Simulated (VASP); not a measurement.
OSZICAR of a VASP run on MgSe (rock salt):

### OSZICAR
```
       N       E                     dE             d eps       ncg     rms          rms(c)
DAV:   1     0.270504395238E+02    0.27050E+02   -0.36681E+03   480   0.816E+02
DAV:   2    -0.391635493202E+01   -0.30967E+02   -0.29807E+02   616   0.101E+02
DAV:   3    -0.492967469850E+01   -0.10133E+01   -0.10133E+01   552   0.247E+01
DAV:   4    -0.493322165525E+01   -0.35470E-02   -0.35470E-02   712   0.165E+00
DAV:   5    -0.493322444554E+01   -0.27903E-05   -0.27903E-05   576   0.383E-02    0.305E+00
DAV:   6    -0.467867491148E+01    0.25455E+00   -0.54805E-01   488   0.359E+00    0.195E+00
DAV:   7    -0.464197940929E+01    0.36696E-01   -0.23358E-01   592   0.251E+00    0.963E-01
DAV:   8    -0.464326826048E+01   -0.12889E-02   -0.92031E-03   512   0.804E-01    0.224E-01
DAV:   9    -0.464324160264E+01    0.26658E-04   -0.10110E-04   688   0.823E-02    0.138E-01
DAV:  10    -0.464326914137E+01   -0.27539E-04   -0.19108E-04   576   0.828E-02    0.342E-02
DAV:  11    -0.464326145779E+01    0.76836E-05   -0.30712E-05   512   0.286E-02    0.130E-02
DAV:  12    -0.464326163999E+01   -0.18220E-06   -0.36956E-06   584   0.114E-02    0.202E-03
DAV:  13    -0.464326159245E+01    0.47532E-07   -0.30680E-08   392   0.152E-03
   1 F= -.46432616E+01 E0= -.46432616E+01  d E =-.333412E-12
```

Q: Which electronic solver shows in the log?

A: It is blocked Davidson (ALGO = Normal, or the opening steps of other solvers). The INCAR had ALGO = Normal.

Q: Can the final energy be trusted as converged?

A: The run converged. It stopped with EDIFF = 1E-7, NELM = 100 (optB86b-vdW, plane waves, VASP's PBE PAW potentials (set 64)).

The compound is MgSe in the rock salt structure. This cell is one point of a volume scan, at 0.94 of the reference volume.
